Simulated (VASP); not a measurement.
Method: rev-vdW-DF2, VASP's PBE PAW potentials (set 64) (plane waves; VASP).

VASP ran on this input.

File POSCAR:
```
Mg2Ge
1
    0.0000000000     3.1889971316     3.1889971316
    3.1889971316     0.0000000000     3.1889971316
    3.1889971316     3.1889971316     0.0000000000
Mg Ge
2 1
Direct
  0.2500000000   0.2500000000   0.2500000000
  0.7500000000   0.7500000000   0.7500000000
  0.0000000000   0.0000000000   0.0000000000
```

### KPOINTS
```
k-points along high-symmetry lines
15
Line-mode
Reciprocal
  0.000000   0.000000   0.000000 ! GAMMA
  0.500000   0.000000   0.500000 ! X

  0.500000   0.000000   0.500000 ! X
  0.625000   0.250000   0.625000 ! U

  0.375000   0.375000   0.750000 ! K
  0.000000   0.000000   0.000000 ! GAMMA

  0.000000   0.000000   0.000000 ! GAMMA
  0.500000   0.500000   0.500000 ! L

  0.500000   0.500000   0.500000 ! L
  0.500000   0.250000   0.750000 ! W

  0.500000   0.250000   0.750000 ! W
  0.500000   0.000000   0.500000 ! X
```

**INCAR**
```
! general
SYSTEM  =Mg2Ge
PREC    =Accurate
ENCUT   =520
LREAL   =.False.
LASPH   =.True.
ICHARG  =11

! electronic loop
EDIFF   =1E-7
NELM    =100
ALGO    =Normal
LMAXMIX =4

! smearing
ISMEAR  =0
SIGMA   =0.05

! functional
GGA     =MK
LUSE_VDW=.True.
AGGAC   =0.0
PARAM1  =0.1234568
PARAM2  =0.7114
ZAB_VDW =-1.8867

! output
LWAVE   =.False.
LCHARG  =.False.
LORBIT  =11
```

POTCAR, in this order: Mg Ge_d (PBE.64 set). Program: vasp_std. Read from the step before: CHGCAR.

Output

### OSZICAR
```
       N       E                     dE             d eps       ncg     rms          rms(c)
DAV:   1     0.834769308649E+02    0.83477E+02   -0.91107E+03  2430   0.230E+03
DAV:   2     0.769013610950E+01   -0.75787E+02   -0.73102E+02  2430   0.414E+02
DAV:   3    -0.150186419363E+01   -0.91920E+01   -0.89078E+01  2945   0.965E+01
DAV:   4    -0.175497768661E+01   -0.25311E+00   -0.25297E+00  2765   0.167E+01
DAV:   5    -0.176086229551E+01   -0.58846E-02   -0.58841E-02  2992   0.271E+00
DAV:   6    -0.176108574301E+01   -0.22345E-03   -0.22344E-03  2784   0.439E-01
DAV:   7    -0.176109776631E+01   -0.12023E-04   -0.12023E-04  3329   0.956E-02
DAV:   8    -0.176109803987E+01   -0.27356E-06   -0.27352E-06  2747   0.119E-02
DAV:   9    -0.176109805423E+01   -0.14365E-07   -0.14443E-07  2242   0.262E-03
   1 F= -.17610981E+01 E0= -.17610531E+01  d E =-.899604E-04
```

**OUTCAR**
```
 val. band max:        3.4820998489   @ k =   0.0000   0.0000   0.0000

 cond. band min:       3.6757861562   @ k =   0.5000   0.0000   0.5000



 k-point     1 :       0.0000    0.0000    0.0000
  band No.  band energies     occupation
      1     -20.1976      2.00000
      2     -20.1976      2.00000
      3     -20.1976      2.00000
      4     -20.1788      2.00000
      5     -20.1788      2.00000
      6      -6.2761      2.00000
      7       3.4821      1.99651
      8       3.4821      1.99651
      9       3.4821      1.99651
     10       4.5303      0.00000
     11       6.3491      0.00000
     12       6.3491      0.00000
     13       6.3491      0.00000

 k-point     2 :       0.0357    0.0000    0.0357
  band No.  band energies     occupation
      1     -20.1976      2.00000
      2     -20.1976      2.00000
      3     -20.1976      2.00000
      4     -20.1788      2.00000
      5     -20.1788      2.00000
      6      -6.2619      2.00000
      7       3.2783      2.00000
      8       3.4294      1.99999
      9       3.4294      1.99999
     10       4.7457      0.00000
     11       6.2888      0.00000
     12       6.4244      0.00000
     13       6.4244      0.00000

 k-point     3 :       0.0714    0.0000    0.0714
  band No.  band energies     occupation
      1     -20.1977      2.00000
      2     -20.1975      2.00000
      3     -20.1975      2.00000
      4     -20.1788      2.00000
      5     -20.1788      2.00000
      6      -6.2195      2.00000
      7       2.8799      2.00000
      8       3.2870      2.00000
      9       3.2870      2.00000
     10       5.1724      0.00000
     11       6.1262      0.00000
     12       6.6342      0.00000
     13       6.6342      0.00000

 k-point     4 :       0.1071    0.0000    0.1071
  band No.  band energies     occupation
      1     -20.1977      2.00000
      2     -20.1974      2.00000
      3     -20.1974      2.00000
      4     -20.1789      2.00000
...
```

The density is held fixed in this step, so its total energy and stress have no physical meaning.

The compound is Mg2Ge in the antifluorite structure. It was relaxed first.
